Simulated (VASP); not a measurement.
# InP(110): relaxation, ionisation energy and affinity, part 3 of 3

Where do the bulk band edges lie against the vacuum outside InP(110)? The crystal is strained by +3 % in the plane, against this functional's own lattice.

VASP 6.6.1, plane waves and PAW; the level of theory is named at each step.

So far, gap on the k-mesh (eV): step 3 (relax the strained bulk along the normal) 0.0299; step 4 (band edges of the strained bulk) 0.0275.

## (6) Potential and states of the slab

Level of this step: PBE; plane waves and PAW (In, P) (VASP).

A static run writes the electrostatic potential without exchange and correlation (LVHAR), which is flat in the vacuum and gives the level to count from. The dipole correction cancels the field that unlike faces would set up across the vacuum.

File INCAR:

```
SYSTEM = InP
PREC = Normal
ENCUT = 320
EDIFF = 1E-06
NELM = 120
ISMEAR = 0
SIGMA = 0.03
LREAL = Auto
ALGO = Fast
GGA = PE
NBANDS = 54
LORBIT = 11
LWAVE = .FALSE.
LCHARG = .TRUE.
KPAR = 2
IDIPOL = 3
LDIPOL = .TRUE.
DIPOL = 0.5 0.5 0.5
LVHAR = .TRUE.
LVACPOTAV = .TRUE.
NEDOS = 1500
```

File POSCAR:

```
InP
1.0
    4.3690369472      0.0000000000      0.0000000000
    0.0000000000      6.1787513053      0.0000000000
    0.0000000000      0.0000000000     32.6651304844
In P
9 9
Direct
    0.0000000000      0.0611276024      0.2594620444
    0.5000000000      0.4920359428      0.3058027944
    0.0000000000      0.9935347257      0.3731193759
    0.5000000000      0.4923957285      0.4356996853
    0.0000000000      0.9954890062      0.5000000000
    0.5000000000      0.4923957285      0.5643003147
    0.0000000000      0.9935347257      0.6268806241
    0.5000000000      0.4920359428      0.6941972056
    0.0000000000      0.0611276024      0.7405379556
    0.0000000000      0.7340550569      0.3087297740
    0.5000000000      0.2585985960      0.2390819148
    0.0000000000      0.7370606220      0.4364612065
    0.5000000000      0.2393801215      0.3714588115
    0.0000000000      0.7370606220      0.5635387935
    0.5000000000      0.2381342022      0.5000000000
    0.0000000000      0.7340550569      0.6912702260
    0.5000000000      0.2393801215      0.6285411885
    0.5000000000      0.2585985960      0.7609180852
```

File KPOINTS:

```
Automatic mesh
0
Gamma
6 4 1
0 0 0
```

File KPOINTS_OPT:

```
Line mode
14
Line-mode
Reciprocal
  0.00000000   0.00000000   0.00000000 GAMMA
  0.50000000   0.00000000   0.00000000 X

  0.50000000   0.00000000   0.00000000 X
  0.50000000   0.50000000   0.00000000 S

  0.50000000   0.50000000   0.00000000 S
  0.00000000   0.50000000   0.00000000 Y

  0.00000000   0.50000000   0.00000000 Y
  0.00000000   0.00000000   0.00000000 GAMMA

  0.00000000   0.00000000   0.00000000 GAMMA
  0.50000000   0.50000000   0.00000000 S
```

Potentials, in the order of the species: In and P (PBE family, release 64).

Command:

```
$ mpirun -np 4 vasp_std
```

The program printed:

```text
[banner, memory and clock lines left out]
running    4 mpi-ranks, on    1 nodes
 distrk:  each k-point on    2 cores,    2 groups
 distr:  one band on    1 cores,    2 groups

 POSCAR found type information on POSCAR InP
 POSCAR found :  2 types and      18 ions
 LDA part: xc-table for (Slater+PW92), standard interpolation
 POSCAR, INCAR and KPOINTS ok, starting setup
 FFT: planning ... GRIDC
 FFT: planning ... GRID_SOFT
 FFT: planning ... GRID
 WAVECAR not read
 entering main loop
       N       E                     dE             d eps       ncg     rms          rms(c)
DAV:   1     0.302249355918E+03    0.30225E+03   -0.17624E+04  1304   0.667E+02
DAV:   2    -0.352453358052E+02   -0.33749E+03   -0.32626E+03  1728   0.145E+02
DAV:   3    -0.750468187353E+02   -0.39801E+02   -0.39311E+02  1592   0.512E+01
DAV:   4    -0.768392956115E+02   -0.17925E+01   -0.17860E+01  1800   0.127E+01
DAV:   5    -0.769012320957E+02   -0.61936E-01   -0.61909E-01  1682   0.219E+00    0.151E+01
RMM:   6    -0.733047168471E+02    0.35965E+01   -0.57193E+00  1312   0.494E+00    0.853E+00
RMM:   7    -0.730514893249E+02    0.25323E+00   -0.55894E+00  1392   0.473E+00    0.281E+00
RMM:   8    -0.729207766773E+02    0.13071E+00   -0.78152E-01  1390   0.239E+00    0.749E-01
RMM:   9    -0.729230263018E+02   -0.22496E-02   -0.69641E-02  1681   0.913E-01    0.449E-01
RMM:  10    -0.729253937054E+02   -0.23674E-02   -0.21420E-02  1799   0.407E-01    0.278E-01
RMM:  11    -0.729265458134E+02   -0.11521E-02   -0.92137E-03  1514   0.260E-01    0.173E-01
RMM:  12    -0.729263360036E+02    0.20981E-03   -0.10910E-03  1700   0.115E-01    0.105E-01
RMM:  13    -0.729263775654E+02   -0.41562E-04   -0.36312E-04  1974   0.549E-02    0.983E-02
RMM:  14    -0.729265349042E+02   -0.15734E-03   -0.31674E-05  1666   0.168E-02    0.702E-02
RMM:  15    -0.729268165511E+02   -0.28165E-03   -0.14667E-03  2194   0.756E-02    0.112E-01
RMM:  16    -0.729268159263E+02    0.62485E-06   -0.23240E-05  1677   0.155E-02    0.114E-01
RMM:  17    -0.729268225826E+02   -0.66564E-05   -0.10635E-05  1644   0.816E-03    0.116E-01
RMM:  18    -0.729268519216E+02   -0.29339E-04   -0.42984E-06  1438   0.496E-03    0.130E-01
RMM:  19    -0.729273981933E+02   -0.54627E-03   -0.88380E-04  2592   0.546E-02    0.330E-01
RMM:  20    -0.729273673516E+02    0.30842E-04   -0.40543E-06  1511   0.668E-03    0.324E-01
RMM:  21    -0.729273314678E+02    0.35884E-04   -0.26728E-06  1249   0.408E-03    0.315E-01
RMM:  22    -0.729270018342E+02    0.32963E-03   -0.39378E-04  2561   0.360E-02    0.183E-01
RMM:  23    -0.729269119288E+02    0.89905E-04   -0.14657E-04  2482   0.223E-02    0.106E-01
RMM:  24    -0.729269005382E+02    0.11391E-04   -0.36263E-04  2583   0.349E-02    0.293E-02
RMM:  25    -0.729269150918E+02   -0.14554E-04   -0.56319E-06  1598   0.551E-03    0.398E-02
RMM:  26    -0.729269277183E+02   -0.12626E-04   -0.22037E-06  1288   0.364E-03    0.449E-02
RMM:  27    -0.729269229750E+02    0.47433E-05   -0.60977E-05  2213   0.143E-02    0.533E-03
RMM:  28    -0.729269248550E+02   -0.18801E-05   -0.40692E-07  1034   0.196E-03    0.473E-03
RMM:  29    -0.729269301221E+02   -0.52671E-05   -0.20126E-06   954   0.299E-03    0.614E-03
RMM:  30    -0.729269334404E+02   -0.33183E-05   -0.38429E-07   858   0.157E-03    0.676E-03
RMM:  31    -0.729269369891E+02   -0.35488E-05   -0.23492E-07   873   0.113E-03    0.255E-03
RMM:  32    -0.729269380670E+02   -0.10778E-05   -0.42041E-07   836   0.140E-03    0.133E-03
RMM:  33    -0.729269388457E+02   -0.77866E-06   -0.58243E-08   592   0.879E-04
|                                                                             |
|           W    W    AA    RRRRR   N    N  II  N    N   GGGG   !!!           |
|           W    W   A  A   R    R  NN   N  II  NN   N  G    G  !!!           |
|           W    W  A    A  R    R  N N  N  II  N N  N  G       !!!           |
|           W WW W  AAAAAA  RRRRR   N  N N  II  N  N N  G  GGG   !            |
|           WW  WW  A    A  R   R   N   NN  II  N   NN  G    G                |
|           W    W  A    A  R    R  N    N  II  N    N   GGGG   !!!           |
|                                                                             |
|     Did not find any points to average over, which means that no vacuum     |
|     field-free region was found. Please increase the size of  your cell     |
|     in the dimension of the dipole correction to obtain accurate            |
|     workfunction values.                                                    |
|                                                                             |

   1 F= -.72926939E+02 E0= -.72926939E+02  d E =-.297037E-11
 Start KPOINTS_OPT (optional k-point list driver)
k-point batch [1-12\70]
       N       E                     dE             ncg
DAV:   1     0.267063483600E+03   -0.60479E+04     1296
DAV:   2    -0.362420248697E+04   -0.38913E+04     1674
DAV:   3    -0.408951891036E+04   -0.46532E+03     1576
DAV:   4    -0.411086498405E+04   -0.21346E+02     1736
DAV:   5    -0.411161011823E+04   -0.74513E+00     1722
DAV:   6    -0.411164045043E+04   -0.30332E-01     1786
DAV:   7    -0.411164183430E+04   -0.13839E-02     1722
DAV:   8    -0.411164192026E+04   -0.85962E-04     1794
DAV:   9    -0.411164192415E+04   -0.38844E-05     1434
DAV:  10    -0.411164192431E+04   -0.16558E-06     1018
[...]
k-point batch [61-70\70]
       N       E                     dE             ncg
DAV:   1     0.283755323317E+03   -0.10920E+05     1080
DAV:   2    -0.287641512065E+04   -0.31602E+04     1456
DAV:   3    -0.322561366425E+04   -0.34920E+03     1312
DAV:   4    -0.324060767711E+04   -0.14994E+02     1488
DAV:   5    -0.324113194894E+04   -0.52427E+00     1368
DAV:   6    -0.324116103440E+04   -0.29085E-01     1576
DAV:   7    -0.324116209075E+04   -0.10564E-02     1392
DAV:   8    -0.324116216102E+04   -0.70267E-04     1576
DAV:   9    -0.324116216258E+04   -0.15605E-05     1080
DAV:  10    -0.324116216267E+04   -0.87915E-07      984
```

It took 2.8 min on 4 MPI ranks of AMD EPYC 7R43, shared host; peak memory 1.2 GiB; 11 min of CPU time.

OUTCAR, selected parts (step 6):

```text
   NELECT =      72.0000    total number of electrons

 E-fermi :  -0.5004

 k-point     1 :       0.0000    0.0000    0.0000
  band No.  band energies     occupation
    ...
     32      -0.9118      2.00000
     33      -0.7620      2.00000
     34      -0.7585      2.00000
     35      -0.6907      2.00000
     36      -0.6321      2.00000
     37       0.0261      0.00000
     38       0.6274      0.00000
     39       1.0681      0.00000
     40       1.2416      0.00000
     41       1.2686      0.00000
    ...

  Total      -13.0698257     -8.1366074     -0.3253506      0.0000000      0.0000000      0.0000000
  in kB      -23.7470436    -14.7836991     -0.5911415      0.0000000      0.0000000      0.0000000
  external PRESSURE =     -13.0406280 kB  Pullay stress =       0.0000000 kB

 POSITION                                       TOTAL-FORCE (eV/Angst)
 -----------------------------------------------------------------------------------
      0.00000      0.37769      8.47536         0.000000     -0.005652      0.000449
      2.18452      3.04017      9.98909         0.000000     -0.014182      0.012290
      0.00000      6.13880     12.18799         0.000000     -0.000493      0.001242
      2.18452      3.04239     14.23219         0.000000      0.007526     -0.007729
      0.00000      6.15088     16.33257         0.000000     -0.008674      0.000000
      2.18452      3.04239     18.43294         0.000000      0.007526      0.007729
      0.00000      6.13880     20.47714         0.000000     -0.000493     -0.001242
      2.18452      3.04017     22.67604         0.000000     -0.014182     -0.012290
      0.00000      0.37769     24.18977         0.000000     -0.005652     -0.000449
      0.00000      4.53554     10.08470         0.000000     -0.002244      0.002864
      2.18452      1.59782      7.80964        -0.000000      0.023381      0.002008
      0.00000      4.55411     14.25706         0.000000     -0.010510     -0.015257
      2.18452      1.47907     12.13375        -0.000000      0.000317      0.009497
      0.00000      4.55411     18.40807         0.000000     -0.010510      0.015257
      2.18452      1.47137     16.33257         0.000000      0.012385      0.000000
      0.00000      4.53554     22.58043        -0.000000     -0.002244     -0.002864
      2.18452      1.47907     20.53138        -0.000000      0.000317     -0.009497
      2.18452      1.59782     24.85549         0.000000      0.023381     -0.002008
 -----------------------------------------------------------------------------------
    total drift:                                0.000000     -0.007714     -0.000008

  FREE ENERGIE OF THE ION-ELECTRON SYSTEM (eV)
  ---------------------------------------------------
  free  energy   TOTEN  =       -72.9269388457 eV

  energy  without entropy=      -72.9269388457  energy(sigma->0) =      -72.92693885

 vacuum level on the upper side and lower side of the slab         4.672         4.672

[... 8 parts as in an earlier step ...]

[... 10 further parts left out ...]
```

Numbers from this step:

```yaml
electronic_cycles: 33
fermi_energy: -0.5004 eV
least_gap_on_mesh_and_path: 0.6541 eV
least_direct_gap_on_mesh_and_path: 0.6582 eV
vacuum_levels: 4.672, 4.672 eV
ionisation_potentials_of_the_upper_and_lower_face: 5.3, 5.3 eV
electron_affinities_of_the_upper_and_lower_face: 4.646, 4.646 eV
```

The electronic bands at the labelled points (eV, zero at the valence-band top; v1 is the highest filled band, c1 the lowest empty one):

| point | v4 | v3 | v2 | v1 | c1 | c2 | c3 | c4 |
| --- | --- | --- | --- | --- | --- | --- | --- | --- |
| Γ | -0.13 | -0.13 | -0.06 | 0.00 | 0.65 | 1.26 | 1.70 | 1.87 |
| 0.46 of the way | -0.88 | -0.67 | -0.42 | -0.12 | 2.06 | 2.26 | 2.29 | 2.42 |
| X | -1.12 | -0.84 | -0.55 | -0.40 | 1.42 | 1.50 | 2.22 | 2.26 |
| 0.54 of the way | -0.93 | -0.86 | -0.51 | -0.36 | 1.72 | 1.81 | 2.38 | 2.42 |
| S | -0.89 | -0.79 | -0.51 | -0.32 | 1.42 | 1.84 | 1.86 | 2.59 |
| 0.54 of the way | -0.71 | -0.69 | -0.38 | -0.35 | 2.24 | 2.32 | 2.52 | 2.56 |
| Y | -0.80 | -0.79 | -0.51 | -0.51 | 1.25 | 1.28 | 1.59 | 1.61 |
| 0.54 of the way | -0.43 | -0.43 | -0.24 | -0.14 | 1.44 | 1.45 | 1.56 | 1.65 |
| Γ | -0.13 | -0.13 | -0.06 | 0.00 | 0.65 | 1.26 | 1.70 | 1.87 |
| 0.54 of the way | -0.71 | -0.66 | -0.41 | -0.24 | 1.80 | 2.14 | 2.32 | 2.38 |
| S | -0.89 | -0.79 | -0.51 | -0.32 | 1.42 | 1.84 | 1.86 | 2.59 |

Of the projections kept (In, P), the largest for each band there; the rest of the weight can lie on other orbitals:

| point | v4 | v3 | v2 | v1 | c1 | c2 | c3 | c4 |
| --- | --- | --- | --- | --- | --- | --- | --- | --- |
| Γ | P 0.61 | P 0.63 | P 0.65 | P 0.68 | In 0.52 | P 0.51 | In 0.55 | In 0.76 |
| X | P 0.54 | P 0.54 | P 0.64 | P 0.64 | In 0.88 | In 0.89 | In 0.72 | In 0.84 |
| S | P 0.55 | P 0.55 | P 0.63 | P 0.66 | In 0.76 | In 0.73 | In 0.63 | In 0.68 |
| Y | P 0.54 | P 0.55 | P 0.58 | P 0.57 | In 0.72 | In 0.69 | In 0.72 | In 0.60 |
| Γ | P 0.61 | P 0.63 | P 0.65 | P 0.68 | In 0.52 | P 0.51 | In 0.55 | In 0.76 |
| S | P 0.55 | P 0.55 | P 0.63 | P 0.66 | In 0.76 | In 0.73 | In 0.63 | In 0.68 |

The planar average of the electrostatic potential oscillates, so the rows of the table below give means over windows of 2.15 Å about each position, cut where the curve ends. Its maxima inside the range that stand out by 2 % of the span (Å: eV): 8.8: -1.75, 11.1: 0.967, 13.2: 0.466, 15.3: 0.624, 17.4: 0.624, 19.5: 0.466, 21.6: 0.967, 23.8: -1.75. Its minima: 7.9: -4.97, 10.1: -6.91, 12.1: -6.61, 14.3: -6.65, 16.3: -6.66, 18.4: -6.65, 20.5: -6.61, 22.6: -6.91, 24.7: -4.97.

Zero at the Fermi level. The planar average of the electrostatic potential by height; means over each step:

height (Å), planar average of the electrostatic potential (eV) and a bar from the least value:
```
     1.07       5.17 ##############################
     3.22       5.17 ##############################
     5.37       5.10 ##############################
     7.52      -0.70 ###########
     9.67      -3.89 
    11.82      -2.76 ####
    13.97      -2.91 ###
    16.12      -2.85 ###
    18.27      -2.86 ###
    20.42      -2.80 ####
    22.57      -3.45 #
    24.72      -1.90 #######
    26.87       4.93 #############################
    29.02       5.17 ##############################
    31.17       5.17 ##############################
```

Density of states in the PAW spheres, an atom over height of the layer and energy from the Fermi level.

Values in states/eV, 22 rows by 15 columns, each cell a mean:
```
0.01 0.01 0.01 0.01 0.01 0.01 0.01 0.01 0.01 0.01 0.01 0.01 0.01 0.01 0.01
0.03 0.02 0.01 0.02 0.03 0.01 0.01 0.03 0.02 0.02 0.02 0.02 0.01 0.02 0.03
0.54 0.31 0.18 0.29 0.28 0.12 0.15 0.20 0.17 0.17 0.20 0.29 0.18 0.31 0.54
0.81 0.47 0.35 0.43 0.43 0.38 0.33 0.41 0.38 0.37 0.40 0.43 0.35 0.47 0.81
0.64 0.44 0.61 0.48 0.54 0.52 0.52 0.58 0.55 0.55 0.53 0.48 0.61 0.44 0.64
0.47 0.50 0.64 0.56 0.55 0.58 0.59 0.58 0.62 0.58 0.57 0.56 0.64 0.50 0.47
0.30 0.40 0.55 0.47 0.57 0.62 0.59 0.51 0.52 0.55 0.60 0.47 0.55 0.40 0.30
0.21 0.39 0.44 0.44 0.39 0.56 0.54 0.45 0.49 0.49 0.48 0.44 0.44 0.39 0.21
0.13 0.26 0.31 0.28 0.25 0.36 0.42 0.33 0.38 0.38 0.31 0.28 0.31 0.26 0.13
0.08 0.15 0.15 0.09 0.08 0.09 0.10 0.05 0.08 0.08 0.08 0.09 0.15 0.15 0.08
0.11 0.28 0.17 0.10 0.07 0.09 0.12 0.06 0.10 0.09 0.08 0.10 0.17 0.28 0.11
0.09 0.29 0.17 0.11 0.08 0.18 0.18 0.09 0.12 0.14 0.13 0.11 0.17 0.29 0.09
0.13 0.43 0.32 0.15 0.11 0.28 0.22 0.11 0.18 0.17 0.20 0.15 0.32 0.43 0.13
0.16 0.66 0.61 0.21 0.19 0.63 0.50 0.18 0.29 0.34 0.41 0.21 0.61 0.66 0.16
0.20 0.77 1.11 0.31 0.32 1.13 1.35 0.35 0.89 0.85 0.72 0.31 1.11 0.77 0.20
0.02 0.10 0.10 0.04 0.04 0.20 0.14 0.03 0.08 0.09 0.12 0.04 0.10 0.10 0.02
0.00 0.00 0.00 0.00 0.00 0.00 0.00 0.00 0.00 0.00 0.00 0.00 0.00 0.00 0.00
0.00 0.00 0.00 0.00 0.00 0.00 0.00 0.00 0.00 0.00 0.00 0.00 0.00 0.00 0.00
0.00 0.00 0.00 0.00 0.00 0.00 0.00 0.00 0.00 0.00 0.00 0.00 0.00 0.00 0.00
0.00 0.00 0.00 0.00 0.00 0.00 0.00 0.00 0.00 0.00 0.00 0.00 0.00 0.00 0.00
0.00 0.00 0.00 0.00 0.00 0.00 0.00 0.00 0.00 0.00 0.00 0.00 0.00 0.00 0.00
0.00 0.00 0.00 0.00 0.00 0.00 0.00 0.00 0.00 0.00 0.00 0.00 0.00 0.00 0.00
```
Columns: height of the layer (Å) from 7.8 to 24.9 (not evenly spaced); rows upwards: energy from the Fermi level (eV) from -7.9 to 0.5.

Valence density in the cb plane at fractional x = 0.000, with atoms of In and P within 0.2 Å of it. It is the smooth field of the valence electrons, not physical close to the nuclei.

Ten even steps from '0' (-0.04 e/Å³) to '9' (0.72 e/Å³), each cell a mean:
```
00000000000000000001122123333332000233333321
00000000000000000000112235676543212346666532
00000000000000000000011247999963222469989743
00000000000000000000001248814963212369318842
00000000000000000000001137713852111258327731
00000000000000000000000125888741111247887521
00000000000000000000000113565421000124564211
00000000000000000000000011222210000112222110
00000000000000000000000001111100000001111100
00000000000000000000000000100000000000000000
00000000000000000000011111000000000000000000
00000000000000000000111111100001111100000011
00000000000000000001122221110011111110000111
00000000000000000001221112111112222211001112
00000000000000000001220012211122111221111122
00000000000000000001121012221222000222111221
```
Columns run along c (16.0 Å, from fractional 0.00 to 0.49 of the cell), rows up along b (6.2 Å). Atoms in or near the plane, at fractional coordinates: In at (0.26, 0.06), In at (0.37, 0.99), P at (0.31, 0.73), P at (0.44, 0.74).

Electrostatic potential energy in the cb plane at fractional x = 0.000, with atoms of In and P within 0.2 Å of it. With pseudopotentials it is smooth inside the atoms' cores, unlike the true potential.

Values in eV, 9 rows by 16 columns, each cell a mean:
```
  5   5   5   5   5   4   3  -6 -20  -7  -2 -21 -29  -5  -2 -18
  5   5   5   5   5   4   4   2   0 -19 -25  -6  -9 -15 -29  -5
  5   5   5   5   5   4   4   4   3 -25 -32   0   2 -20 -36  -1
  5   5   5   5   5   5   5   4   4  -7 -11   3   4  -4 -12   2
  5   5   5   5   5   5   5   4   4   3   2   4   4   3   3   4
  5   5   5   5   5   5   5   4   3   3   3   4   4   3   3   4
  5   5   5   5   5   5   4   1  -6   0   3   2   2   3   3   3
  5   5   5   5   5   4   3 -10 -28 -11   2  -8 -13   1   3  -6
  5   5   5   5   5   4   3 -15 -34 -15   0 -23 -31  -5   2 -20
```
Columns run along c (16.0 Å, from fractional 0.00 to 0.49 of the cell; values clipped at the 3rd and 97th percentile), rows up along b (6.2 Å). Atoms in or near the plane, at fractional coordinates: In at (0.26, 0.06), In at (0.37, 0.99), P at (0.31, 0.73), P at (0.44, 0.74).

The map of layer states is cut here 0.5 eV above the Fermi level, so it leaves out the states above that.

The vacuum level lies 5.30 eV above the highest filled level at the upper face; both faces agree, as the slab has next to no dipole.

The program found no field-free point at its default tolerance, but its printed level agrees with the flat part of the planar average.

## (7) Lining up bulk and slab

This step: band edges against the vacuum, PBE; plane waves and PAW (VASP 6.6.1).

This step runs nothing: it gathers the runs above.

This step gave:

```yaml
ionisation_energy: 5.125 eV
offset_spread: 0.01810 eV
bulk_gap: 0.02750 eV
slab_gap: 0.6541 eV
electron_affinity: 5.098 eV
buckling: 0.6657 Å
tilt: 28.62 degree
surface_energy_relaxed: 0.5571 J/m²
```

The averaged core potentials of the four middle atoms lie -3.474 eV from those of the bulk run. The bulk valence top (3.020 eV), moved by that offset, is taken from the upper vacuum level (4.672 eV).

## (8) Outcome

- ionisation energy: 5.13 eV
- electron affinity: 5.10 eV
- buckling: 0.666 Å
- surface energy, relaxed: 0.557 J/m²

What this shows: The bulk valence-band top lies 5.13 eV below the vacuum of InP(110), strained by +3 % in the plane, and the conduction-band bottom 5.10 eV. The top layer buckles by 0.67 Å, a tilt of 29°, with P outermost, as the anion takes the dangling-bond electrons and the cation flattens towards sp². The surface costs 0.56 J/m² against the strained bulk. The bulk gap is nearly closed at this level, so the band order at the edges, and the affinity with it, are doubtful. The offsets of the four middle atoms spread by 0.02 eV; a shift common to all four would not show in it. The bulk edges are read on a mesh, so a band minimum between its points makes the gap too large and the affinity too small. One thickness was run. Semilocal band edges put the valence top too high and the gap too small. Spin-orbit coupling, left out here, would raise the valence top further.

[Lines on the potential files, build, host, timing and source positions are cut from VASP's logs without a mark.]

[Logs are printed without paths, hosts, clocks, repeated set-up lines and the standing remarks that a program may print on its own settings, such as how far it seeks lower states.]

[Hosts, paths, dates, database ids (printed as entryN), source tags and the programs' standing remarks are cut or masked in the printed files.]

[Runs that stopped without an error message from VASP are left out.]

[In band tables of VASP the shares of atoms and orbitals are scaled to a sum of 1 inside the atoms' spheres.]
